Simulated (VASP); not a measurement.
VASP runs on HfSi$_{2}$ (space group Cmcm) share one base input (PBE GGA, plane waves, VASP's PBE PAW potentials (set 64)) and change the settings named in each case.

### INCAR
```
SYSTEM=HfSi2
PREC=Accurate; ENCUT=300; LREAL=.False.
LASPH=.True.
EDIFF=1E-6; NELM=100; ALGO=Normal
LMAXMIX=6
ISMEAR=-1; SIGMA=0.136
GGA=PE
ISIF=2
LWAVE=.False.; LCHARG=.False.
```

KPOINTS:
```
Automatic mesh
0
gamma
 7 7 7
```

**POSCAR**
```
HfSi2
1
    1.8035150000    -7.2164190000     0.0000000000
    1.8035150000     7.2164190000     0.0000000000
    0.0000000000     0.0000000000     3.6088400000
Hf Si
2 4
Direct
  0.8942600000   0.1057400000   0.2500000000
  0.1057400000   0.8942600000   0.7500000000
  0.2502100000   0.7497900000   0.2500000000
  0.7497900000   0.2502100000   0.7500000000
  0.4471700000   0.5528300000   0.7500000000
  0.5528300000   0.4471700000   0.2500000000
```

POTCAR, in this order: Hf_pv Si (PBE.64 set). Program: vasp_std.

| change | E(σ→0) (eV/atom) | pressure (GPa) | −TS (eV) |
|---|---|---|---|
| base run | -7.4654 | 6.95 | -0.0873 |
| GGA removed, POTCAR Hf_pv Si (LDA.64 set) | -8.2034 | -0.31 | -0.0876 |
| GGA_COMPAT = .FALSE., LNONCOLLINEAR = .TRUE., LSORBIT = .TRUE., MAGMOM = 0.0 0.0 0.0 0.0 0.0 0.0 0.0 0.0 0.0 0.0 0.0 0.0 0.0 0.0 0.0 0.0 0.0 0.0, program vasp_ncl | -7.6911 | 6.85 | -0.0875 |
| KPOINTS 5×5×5 Γ-centred mesh | -7.4633 | 7.12 | -0.0936 |
 Energies of different potentials or functionals have different zeros.  Unless said otherwise, spin-orbit coupling is left out, though it shifts the bands of the heavy elements here. At 300 eV the pressure can carry a Pulay error.

Left out are runs that ran out of time, are held back, or changed the cell or the kind of run, fixed moments of cells without a moment, rows past the twelfth, gaps on odd meshes, pressures of charged cells and columns that move by less than the noise.

The structure comes from a computed database's HfSi2 entry (Cmcm); how it stands against other phases isn't given here. The cell was not relaxed at this level, its lattice was scaled by up to 2.5 %.
